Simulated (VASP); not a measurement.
All values below come from r2SCAN meta-GGA, VASP's PBE PAW potentials (set 64) (plane waves; VASP).

VASP ran on this input.

### KPOINTS
```
Automatic mesh
0
Gamma
12 12 12
0 0 0
```

### POSCAR
```
FeAl
2.8399330
  0.9999999558   0.0000000000   0.0000000000
  0.0000000000   0.9999999558   0.0000000000
  0.0000000000   0.0000000000   0.9999999558
Al Fe
1 1
Direct
  0.5000000000   0.5000000000   0.5000000000
  0.0000000000   0.0000000000   0.0000000000
```

**INCAR**
```
SYSTEM = FeAl
PREC = Accurate
ENCUT = 480
EDIFF = 1E-7
NELM = 100
ALGO = Normal
LREAL = .FALSE.
LASPH = .TRUE.
ISMEAR = 1
SIGMA = 0.1
METAGGA = R2SCAN
LMIXTAU = .TRUE.
LMAXMIX = 4
LWAVE = .FALSE.
LCHARG = .FALSE.
ISIF = 2
```

POTCAR, in this order: Al Fe (PBE.64 set). Program: vasp_std.

Output

File OSZICAR:
```
       N       E                     dE             d eps       ncg     rms          rms(c)
DAV:   1     0.233981517299E+02    0.23398E+02   -0.49530E+03  1512   0.119E+03
DAV:   2    -0.235730452635E+02   -0.46971E+02   -0.45481E+02  1520   0.188E+02
DAV:   3    -0.247662384984E+02   -0.11932E+01   -0.11749E+01  1824   0.412E+01
DAV:   4    -0.247871071848E+02   -0.20869E-01   -0.20850E-01  1970   0.483E+00
DAV:   5    -0.247875906389E+02   -0.48345E-03   -0.48343E-03  1865   0.631E-01    0.161E+01
DAV:   6    -0.254651176150E+02   -0.67753E+00   -0.84825E+01  1699   0.156E+02    0.188E+01
DAV:   7    -0.212799389524E+02    0.41852E+01   -0.38661E+01  1715   0.875E+01    0.281E+00
DAV:   8    -0.212955819032E+02   -0.15643E-01   -0.19724E-01  1568   0.444E+00    0.210E+00
DAV:   9    -0.212915898695E+02    0.39920E-02   -0.21684E-01  1762   0.853E+00    0.785E-01
DAV:  10    -0.212843649671E+02    0.72249E-02   -0.72180E-02  1710   0.488E+00    0.176E-01
DAV:  11    -0.212859321899E+02   -0.15672E-02   -0.73630E-03  1606   0.157E+00    0.127E-01
DAV:  12    -0.212860366280E+02   -0.10444E-03   -0.72878E-04  1649   0.473E-01    0.255E-02
DAV:  13    -0.212860574353E+02   -0.20807E-04   -0.78714E-05  2149   0.128E-01    0.141E-02
DAV:  14    -0.212860595418E+02   -0.21064E-05   -0.13210E-05  1908   0.572E-02    0.513E-03
DAV:  15    -0.212860578069E+02    0.17349E-05   -0.72663E-07  1655   0.117E-02    0.159E-03
DAV:  16    -0.212860573833E+02    0.42358E-06   -0.30757E-08   788   0.315E-03    0.458E-04
DAV:  17    -0.212860573868E+02   -0.34855E-08   -0.14484E-08   780   0.196E-03
   1 F= -.21286057E+02 E0= -.21285955E+02  d E =-.307231E-03
```

### OUTCAR
```
------------------------ aborting loop because EDIFF is reached ----------------------------------------
  FORCE on cell =-STRESS in cart. coord.  units (eV):
  Direction    XX          YY          ZZ          XY          YZ          ZX
  --------------------------------------------------------------------------------------
  Total        0.0311595      0.0311595      0.0311595     -0.0000000      0.0000000      0.0000000
  in kB        2.1795989      2.1795989      2.1795989     -0.0000000      0.0000000      0.0000000
  external PRESSURE =       2.1795989 kB  Pullay stress =       0.0000000 kB
  volume of cell :       22.90
      direct lattice vectors                 reciprocal lattice vectors
     2.839932875  0.000000000  0.000000000     0.352120999  0.000000000  0.000000000
     0.000000000  2.839932875  0.000000000     0.000000000  0.352120999  0.000000000
     0.000000000  0.000000000  2.839932875     0.000000000  0.000000000  0.352120999
 POSITION                                       TOTAL-FORCE (eV/Angst)
 -----------------------------------------------------------------------------------
      1.41997      1.41997      1.41997         0.000000      0.000000      0.000000
      0.00000      0.00000      0.00000         0.000000      0.000000      0.000000
 -----------------------------------------------------------------------------------
    total drift:                               -0.000000      0.000000     -0.000000
  FREE ENERGIE OF THE ION-ELECTRON SYSTEM (eV)
  ---------------------------------------------------
  free  energy   TOTEN  =       -21.2860573868 eV

  energy  without entropy=      -21.2857501562  energy(sigma->0) =      -21.28595498
```
(Selected blocks of OUTCAR.)

**OUTCAR**
```
 val. band max:        8.0568226925   @ k =   0.3333   0.1667   0.0000

 cond. band min:       8.0609826525   @ k =   0.4167   0.2500   0.2500


 Fermi energy:         8.0582121770

 k-point     1 :       0.0000    0.0000    0.0000
  band No.  band energies     occupation
      1      -2.9264      2.00000
      2       5.8082      2.00000
      3       5.8082      2.00000
      4       8.2269     -0.03821
      5       8.2269     -0.03821
      6       8.2269     -0.03821
      7      15.2835      0.00000
      8      15.2835      0.00000
      9      15.2835      0.00000

 k-point     2 :       0.0833    0.0000    0.0000
  band No.  band energies     occupation
      1      -2.7855      2.00000
      2       5.7849      2.00000
      3       5.8545      2.00000
      4       8.1391      0.01540
      5       8.1391      0.01539
      6       8.2360     -0.03057
      7      14.1168      0.00000
      8      15.4875      0.00000
      9      15.4875      0.00000

 k-point     3 :       0.1667    0.0000    0.0000
  band No.  band energies     occupation
      1      -2.3667      2.00000
      2       5.6527      2.00000
      3       5.9841      2.00000
      4       7.9146      2.06074
      5       7.9146      2.06074
      6       8.2610     -0.01461
      7      12.3450      0.00000
      8      16.0623      0.00000
      9      16.0623      0.00000

 k-point     4 :       0.2500    0.0000    0.0000
  band No.  band energies     occupation
      1      -1.6816      2.00000
      2       5.2277      2.00000
      3       6.1694      2.00000
      4       7.6372      2.00000
      5       7.6372      2.00000
      6       8.2953     -0.00405
      7      10.9134      0.00000
      8      16.9293      0.00000
      9      16.9293      0.00000

 k-point     5 :       0.3333    0.0000    0.0000
  band No.  band energies     occupation
      1      -0.7507      2.00000
      2       4.3361      2.00000
      3       6.3655      2.00000
...
```

The compound is FeAl in the CsCl type structure. The cell was relaxed first with PBE, not r2SCAN, from a starting guess of a = 2.91 Å, which changed the volume by -7 %. The run is not spin-polarised, so no magnetic state was tried. The electron count is odd and the run is not spin-polarised, which forces a metal.
